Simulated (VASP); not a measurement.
# CsMoO4 (F-43m) in VASP: notebook

CsMoO4 is run at these levels: PBEsol; tasks: relaxation of volume and atoms at fixed shape, single point.

Program: VASP 6.6.1. These are calculated values, not measurements. Logs are shortened: lines on timing, memory, paths and dates and some standing lists are left out, and cuts for length are marked.

**1. The cell of the first run**

Symmetry: F-43m, No. 216, cubic system. Conventional cell: a = 8.392 Å, b = 8.392 Å, c = 8.392 Å, α = 90.00°, β = 90.00°, γ = 90.00°. Cs (site symmetry -43m) has 12 O at 3.49 Å and 6 Mo at 4.20 Å within 4.6 Å. Mo (site symmetry -43m) has 4 O at 1.76 Å within 2.3 Å. Within 2.3 Å of O (site symmetry 3m) lie 1 Mo at 1.76 Å.

**2. Relaxation of volume and atoms at fixed shape, PBEsol**

File INCAR:

```
ALGO = Normal ; EDIFF = 1E-7
EDIFFG = -0.02 ; ENCUT = 600
GGA = PS ; GGA_COMPAT = F
IBRION = 2 ; ISIF = 8
ISMEAR = -1 ; LASPH = T
LCHARG = F ; LREAL = F
LWAVE = F ; NELM = 120
NELMIN = 4 ; NSW = 60
PREC = Accurate ; SIGMA = 0.05
```

File KPOINTS:

```
k-points
0
Gamma
  4 4 4
```

File POSCAR:

```
CsMoO4
1.0
    0.0000000000      4.1960309700      4.1960309700
    4.1960309700      0.0000000000      4.1960309700
    4.1960309700      4.1960309700      0.0000000000
Cs Mo O
1 1 4
Direct
    0.7500000000      0.7500000000      0.7500000000
    0.2500000000      0.2500000000      0.2500000000
    0.8863674800      0.3712108400      0.3712108400
    0.3712108400      0.3712108400      0.8863674800
    0.3712108400      0.8863674800      0.3712108400
    0.3712108400      0.3712108400      0.3712108400
```

Potentials or basis: VASP PAW PBE potentials, release 64 (Cs_sv, Mo_sv, O).

Started as:

```console
cat potpaw_PBE.64/Cs_sv/POTCAR potpaw_PBE.64/Mo_sv/POTCAR potpaw_PBE.64/O/POTCAR > POTCAR
mpirun -np 1 vasp_std > vasp.out
```

OUTCAR:

```text
EDIFF = 1E-7
   EDIFFG = -0.02
   ENCUT = 600
   GGA = PS
   IBRION = 2
   ISIF = 8
   ISMEAR = -1
   LASPH = T
   LREAL = F
   NELM = 120
   NELMIN = 4
   NSW = 60
   PREC = Accurate

 ion  position               nearest neighbor table
   1  0.750  0.750  0.750-
   2  0.250  0.250  0.250-   3 1.76   4 1.76   5 1.76   6 1.76
   3  0.886  0.371  0.371-   2 1.76
   4  0.371  0.371  0.886-   2 1.76
   5  0.371  0.886  0.371-   2 1.76
   6  0.371  0.371  0.371-   2 1.76

  LATTYP: Found a face centered cubic cell.
 ALAT       =     8.3920619400

  Lattice vectors:

 A1 = (   0.0000000000,   4.1960309700,   4.1960309700)
 A2 = (   4.1960309700,   0.0000000000,   4.1960309700)
 A3 = (   4.1960309700,   4.1960309700,   0.0000000000)

Analysis of symmetry for initial positions (statically):
=====================================================================
 Subroutine PRICEL returns:
 Original cell was already a primitive cell.

 Routine SETGRP: Setting up the symmetry group for a
 face centered cubic supercell.

 Subroutine GETGRP returns: Found 24 space group operations
 (whereof 24 operations were pure point group operations)
 out of a pool of 48 trial point group operations.

The static configuration has the point symmetry T_d .

Analysis of symmetry for dynamics (positions and initial velocities):
=====================================================================
 Subroutine PRICEL returns:
 Original cell was already a primitive cell.

 Routine SETGRP: Setting up the symmetry group for a
 face centered cubic supercell.

 Subroutine GETGRP returns: Found 24 space group operations
 (whereof 24 operations were pure point group operations)
 out of a pool of 48 trial point group operations.

The dynamic configuration has the point symmetry T_d .

 Subroutine INISYM returns: Found 24 space group operations
 (whereof 24 operations are pure point group operations),
 and found     1 'primitive' translations

----------------------------------------------------------------------------------------

                                     Primitive cell

  volume of cell :     147.7563

  direct lattice vectors                    reciprocal lattice vectors
     0.000000000  4.196030970  4.196030970    -0.119160226  0.119160226  0.119160226
     4.196030970  0.000000000  4.196030970     0.119160226 -0.119160226  0.119160226
     4.196030970  4.196030970  0.000000000     0.119160226  0.119160226 -0.119160226

  length of vectors
     5.934083906  5.934083906  5.934083906     0.206391566  0.206391566  0.206391566

  position of ions in fractional coordinates (direct lattice)
     0.750000000  0.750000000  0.750000000
     0.250000000  0.250000000  0.250000000
     0.886367480  0.371210840  0.371210840
     0.371210840  0.371210840  0.886367480
     0.371210840  0.886367480  0.371210840
     0.371210840  0.371210840  0.371210840

  ion indices of the primitive-cell ions
   primitive index   ion index
                 1           1
                 2           2
                 3           3
                 4           4
                 5           5
                 6           6

----------------------------------------------------------------------------------------

 KPOINTS: k-points

Automatic generation of k-mesh.
 Grid dimensions read from file:
 generate k-points for:    4    4    4

 Generating k-lattice:

  Cartesian coordinates                     Fractional coordinates (reciprocal lattice)
    -0.029790057  0.029790057  0.029790057     0.250000000  0.000000000  0.000000000
     0.029790057 -0.029790057  0.029790057     0.000000000  0.250000000  0.000000000
     0.029790057  0.029790057 -0.029790057     0.000000000  0.000000000  0.250000000

  Length of vectors
     0.051597892  0.051597892  0.051597892

  Shift w.r.t. Gamma in fractional coordinates (k-lattice)
     0.000000000  0.000000000  0.000000000

 Subroutine IBZKPT returns following result:
 ===========================================

 Found      8 irreducible k-points:

 Following reciprocal coordinates:
            Coordinates               Weight
  0.000000  0.000000  0.000000      1.000000
  0.250000  0.000000  0.000000      8.000000
  0.500000  0.000000  0.000000      4.000000
  0.250000  0.250000  0.000000      6.000000
  0.500000  0.250000  0.000000     24.000000
 -0.250000  0.250000  0.000000     12.000000
  0.500000  0.500000  0.000000      3.000000
 -0.250000  0.500000  0.250000      6.000000
   k-points           NKPTS =      8   k-points in BZ     NKDIM =      8   number of bands    NBANDS=     28
   number of dos      NEDOS =    301   number of ions     NIONS =      6
   total plane-waves  NPLWV = 110592
   dimension x,y,z NGX =    48 NGY =   48 NGZ =   48
   dimension x,y,z NGXF=    96 NGYF=   96 NGZF=   96
   ions per type =               1   1   4
   NGX,Y,Z   is equivalent  to a cutoff of  13.45, 13.45, 13.45 a.u.
   NGXF,Y,Z  is equivalent  to a cutoff of  26.89, 26.89, 26.89 a.u.
 SYSTEM =  unknown system
   PREC   = accura    normal or accurate (medium, high low for compatibility)
   ISTART =      0    job   : 0-new  1-cont  2-samecut
   ICHARG =      2    charge: 1-file 2-atom 10-const
   ISPIN  =      1    spin polarized calculation?
   LNONCOLLINEAR =      F non collinear calculations
   LSORBIT =      F    spin-orbit coupling
   LASPH  =      T    aspherical Exc in radial PAW
   ENCUT  =  600.0 eV  44.10 Ry    6.64 a.u.  11.85 11.85 11.85*2*pi/ulx,y,z
   NELM   =    120;   NELMIN=  4; NELMDL= -5     # of ELM steps
   EDIFF  = 0.1E-06   stopping-criterion for ELM
   LREAL  =      F    real-space projection
   EDIFFG = -.2E-01   stopping-criterion for IOM
   NSW    =     60    number of steps for IOM
   IBRION =      2    ionic relax: 0-MD 1-quasi-New 2-CG
   NFREE  =      1    steps in history (QN), initial steepest desc. (CG)
   ISIF   =      8    stress and relaxation
   ISYM   =      2    0-nonsym 1-usesym 2-fastsym
   POTIM  = 0.5000    time-step for ionic-motion
   TEBEG  =    0.0;   TEEND  =   0.0 temperature during run
   PSTRESS=    0.0 pullay stress
   NELECT =      47.0000    total number of electrons
   NUPDOWN=      -1.0000    fix difference up-down
   EMIN   =  10.00;   EMAX   =-10.00  energy-range for DOS
   EFERMI =   0.00;   METHOD = LEGACY
   ISMEAR =    -1;   SIGMA  =   0.05  broadening in eV -4-tet -1-fermi 0-gaus
   EFERMI_NEDOS =   21; number of points for ismear=-14 and -15
   IALGO  =     38    algorithm
   IMIX   =      4    mixing-type and parameters
     AMIX     =   0.40;   BMIX     =  1.00
     AMIX_MAG =   1.60;   BMIX_MAG =  1.00
  volume/ion in A,a.u.               =      24.63       166.18
  Fermi-wavevector in a.u.,A,eV,Ry     =   1.117529  2.111823 16.991920  1.248871
  Thomas-Fermi vector in A             =   2.254152
   LORBIT       =      0    0 simple, 1 ext, 2 COOP (PROOUT), +10 PAW based schemes
   GGA     = PS    functional components
   LHFCALC =     F    Hartree Fock is set to
   AEXX    =    0.0000 exact exchange contribution
   IVDW    =     0    specifies the selected vdW correction
   LEPSILON=     F    determine dielectric tensor
   LRPA    =     F    only Hartree local field effects (RPA)
 conjugate gradient relaxation of ions
 non-spin polarized calculation
  energy-cutoff  :      600.00
  volume of cell :      147.76
 maximum number of plane-waves:      4957
   NGX = 23   NGY = 23   NGZ = 23

--------------------------------------- Ionic step        1  -------------------------------------------

 number of electron      46.9999998 magnetization

 Free energy of the ion-electron system (eV)
  ---------------------------------------------------
  ext. energy  EPLUGINS =         0.00000000
  ---------------------------------------------------
  free energy    TOTEN  =       -42.88890688 eV

  energy without entropy =      -42.79503704  energy(sigma->0) =      -42.84197196

------------------------ aborting loop because EDIFF is reached ----------------------------------------

  FORCE on cell =-STRESS in cart. coord.  units (eV):
  Direction    XX          YY          ZZ          XY          YZ          ZX
  --------------------------------------------------------------------------------------
  -------------------------------------------------------------------------------------
  Total        0.6832290      0.6832290      0.6832290     -0.0000000      0.0000000     -0.0000000
  in kB        7.4085094      7.4085094      7.4085094     -0.0000000      0.0000000     -0.0000000
  external PRESSURE =       7.4085094 kB  Pullay stress =       0.0000000 kB
[... 101 lines left out ...]
  FREE ENERGIE OF THE ION-ELECTRON SYSTEM (eV)
  ---------------------------------------------------
  free  energy   TOTEN  =       -42.8994872332 eV

  energy  without entropy=      -42.8073066881  energy(sigma->0) =      -42.85339696

[... ionic steps 4 to 7 ...]

--------------------------------------- Ionic step        8  -------------------------------------------

 number of electron      46.9999989 magnetization

------------------------ aborting loop because EDIFF is reached ----------------------------------------

  FORCE on cell =-STRESS in cart. coord.  units (eV):
  Direction    XX          YY          ZZ          XY          YZ          ZX
  --------------------------------------------------------------------------------------
  -------------------------------------------------------------------------------------
  Total        0.0849512      0.0849512      0.0849512      0.0000000     -0.0000000     -0.0000000
  in kB        0.9933541      0.9933541      0.9933541      0.0000000     -0.0000000     -0.0000000
  external PRESSURE =       0.9933541 kB  Pullay stress =       0.0000000 kB
[... 65 lines left out ...]
  energy  without entropy=      -42.8388134255  energy(sigma->0) =      -42.88160246

--------------------------------------- Ionic step       10  -------------------------------------------

 number of electron      46.9999989 magnetization

 Free energy of the ion-electron system (eV)
  ---------------------------------------------------
  ext. energy  EPLUGINS =         0.00000000
  ---------------------------------------------------
  free energy    TOTEN  =       -42.92725113 eV

  energy without entropy =      -42.84060727  energy(sigma->0) =      -42.88392920

 E-fermi :  -1.3667     XC(G=0):  -8.0900

 val. band max:       -1.3735797812   @ k =   0.2500   0.2500   0.0000
 cond. band min:      -1.3138299036   @ k =   0.0000   0.0000   0.0000
 fundamental gap:      0.0597498776
 Fermi energy:        -1.3666773142

 k-point     1 :       0.0000    0.0000    0.0000
  band No.  band energies     occupation
      1     -61.2871      2.00000
      2     -35.7176      2.00000
      3     -35.7176      2.00000
      4     -35.7176      2.00000
      5     -19.9270      2.00000
      6     -17.2656      2.00000
[... 270 lines left out ...]
  FREE ENERGIE OF THE ION-ELECTRON SYSTEM (eV)
  ---------------------------------------------------
  free  energy   TOTEN  =       -42.9272511337 eV

  energy  without entropy=      -42.8406072704  energy(sigma->0) =      -42.88392920

 reached required accuracy - stopping structural energy minimisation
```

Run time: 7.1 min. Hardware: 1 thread of Intel Xeon (Emerald Rapids), shared host; peak memory 0.36 GiB.

Results:

```yaml
Free_energy: -42.9273 eV
Relaxed_volume: 22.84 Å³/atom
Relaxed_cell: a = 5.787 Å, b = 5.787 Å, c = 5.787 Å, α = 60.00°, β = 60.00°, γ = 60.00°
Space_group_after_relaxing_to_0.1_Å: F-43m (No. 216)
Energy_gained_by_relaxing: 6.4 meV/atom
Ionic_steps: 10
Pressure_after_relaxing: 0.0 GPa
Band_gap_on_the_k_mesh: zero (an odd number of electrons rules out a gap without spin polarisation)
```

Step by step:
| step | energy change (eV) | largest force (eV/Å) | pressure (GPa) | volume (Å³) |
| --- | --- | --- | --- | --- |
| 1 | 0.0000 | 0.5667 | 0.74 | 147.76 |
| 2 | 0.0492 | 1.0366 | -3.33 | 150.20 |
| 3 | -0.0106 | 0.0676 | -0.52 | 148.46 |
| 4 | -0.0159 | 0.0624 | -0.48 | 147.18 |
| 5 | -0.0289 | 0.0492 | -0.33 | 143.38 |
| 6 | -0.0379 | 0.0290 | 0.18 | 135.99 |
| 7 | -0.0383 | 0.0351 | 0.08 | 137.24 |
| 8 | -0.0383 | 0.0342 | 0.10 | 137.02 |
| 9 | -0.0355 | 0.2517 | -0.67 | 137.20 |
| 10 | -0.0383 | 0.0002 | 0.01 | 137.04 |

Final structure:
```xyz
6
Lattice="0.0000 4.0920 4.0920 4.0920 0.0000 4.0920 4.0920 4.0920 0.0000" Properties=species:S:1:pos:R:3 pbc="T T T"
Cs    6.1380    6.1380    6.1380
Mo    2.0460    2.0460    2.0460
O     3.0692    5.1148    5.1148
O     5.1148    5.1148    3.0692
O     5.1148    3.0692    5.1148
O     3.0692    3.0692    3.0692
```

Levels at points of the mesh, in eV from the Fermi level:
```
           k point  band 20  band 21  band 22  band 23  band 24  band 25  band 26  band 27  band 28
(0.00, 0.00, 0.00)    -0.88    -0.88     0.05     0.05     0.05     4.76     4.76     5.05     6.95
(0.50, 0.00, 0.00)    -0.57    -0.43    -0.40    -0.40     0.06     4.95     4.95     6.00     6.90
(0.50, 0.50, 0.00)    -0.46    -0.30    -0.30    -0.13    -0.13     4.69     5.16     6.11     6.77
```

Caveat: the PAW data sets were made with another functional, which shifts forces and pressure a little; spin-orbit coupling is left out, which moves the levels of the heavy elements; an odd number of electrons without spin polarisation forces a metal; a magnetic or distorted state may lie lower.

**3. Single point, PBEsol**

This run uses another cell than the first one, of 23.24 Å³/atom.

File INCAR:

```
SYSTEM = CsMoO4
  PREC = Accurate
  ENCUT = 600
  EDIFF = 1E-6
  ISMEAR = -1
  SIGMA = 0.05
  LREAL = .FALSE.
  LASPH = .TRUE.
  NELM = 120
  ALGO = Normal
  ISIF = 2
  LWAVE = .FALSE.
  LCHARG = .FALSE.
  GGA = PS
  NBANDS = 32
  GGA_COMPAT = .FALSE.
```

File KPOINTS:

```
Automatic mesh
0
G
  4 4 4
  0 0 0
```

File POSCAR:

```
CsMoO4
1.0
    0.0000000000      4.1156392765      4.1156392765
    4.1156392765      0.0000000000      4.1156392765
    4.1156392765      4.1156392765      0.0000000000
Cs Mo O
1 1 4
Direct
    0.7500000000      0.7500000000      0.7500000000
    0.2500000000      0.2500000000      0.2500000000
    0.8774371015      0.3741876328      0.3741876328
    0.3741876328      0.3741876328      0.8774371015
    0.3741876328      0.8774371015      0.3741876328
    0.3741876328      0.3741876328      0.3741876328
```

Potentials or basis: VASP PAW PBE potentials, release 64 (Cs_sv, Mo_sv, O).

Started as:

```console
cat potpaw_PBE.64/Cs_sv/POTCAR potpaw_PBE.64/Mo_sv/POTCAR potpaw_PBE.64/O/POTCAR > POTCAR
mpirun -np 1 vasp_std > vasp.out
```

Wall time 63 s (1 thread of Intel Xeon 8481C, shared host); peak memory 0.33 GiB.

The run converged. Its results:

```yaml
Free_energy: -42.9154 eV
Pressure: 0.1 GPa
Largest_force: 0.103 eV/Å
Band_gap_on_the_k_mesh: zero (an odd number of electrons rules out a gap without spin polarisation)
```

Forces on the atoms (eV/Å):
```
Cs   0.000  0.000  0.000
Mo   0.000  0.000  0.000
O    0.059 -0.059 -0.059
O   -0.059 -0.059  0.059
O   -0.059  0.059 -0.059
O    0.059  0.059  0.059
```

Levels at points of the mesh, in eV from the Fermi level:
| k point | band 20 | band 21 | band 22 | band 23 | band 24 | band 25 | band 26 | band 27 | band 28 | band 29 |
| --- | --- | --- | --- | --- | --- | --- | --- | --- | --- | --- |
| (0.00, 0.00, 0.00) | -0.84 | -0.84 | 0.05 | 0.05 | 0.05 | 4.80 | 4.80 | 5.05 | 6.98 | 6.98 |
| (0.50, 0.00, 0.00) | -0.55 | -0.44 | -0.38 | -0.38 | 0.06 | 4.98 | 4.98 | 6.05 | 6.93 | 6.93 |
| (0.50, 0.50, 0.00) | -0.43 | -0.29 | -0.29 | -0.14 | -0.14 | 4.72 | 5.19 | 6.15 | 6.80 | 6.80 |

Caveat: the PAW data sets were made with another functional, which shifts forces and pressure a little; spin-orbit coupling is left out, which moves the levels of the heavy elements; an odd number of electrons without spin polarisation forces a metal; a magnetic or distorted state may lie lower.

The gap in the log of VASP goes by the Fermi energy; the results here count the filled bands.